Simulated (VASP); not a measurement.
SiC (zinc blende): the PBEsol gap over mesh and path against the volume, with the cell scaled uniformly; PBEsol's own equilibrium is at 10.360 Å³/atom. VASP (PAW), 520 eV cut-off, 12×12×12 Γ-centred mesh, Gaussian smearing of 0.050 eV, potentials Si C.  Fit the value as a straight line in ln V.

```csv
V (Å³/atom),PBEsol gap over mesh and path (eV)
9.428,1.144
9.739,1.176
10.049,1.207
10.36,1.235
10.671,1.261
10.982,1.286
```

### Question
Fit the rows as the text says and predict the value at 9.117.

### Answer
The slope against ln V is 0.93 eV, the volume deformation potential of this gap. The line misses the rows by up to 0.002 and gives 1.115 at 9.117. The run gave 1.109, -0.006 from the line.

Left out are failed runs and those whose mesh is unfit for this quantity.

The compound is SiC in the zinc blende structure. The cell was not relaxed at this level.
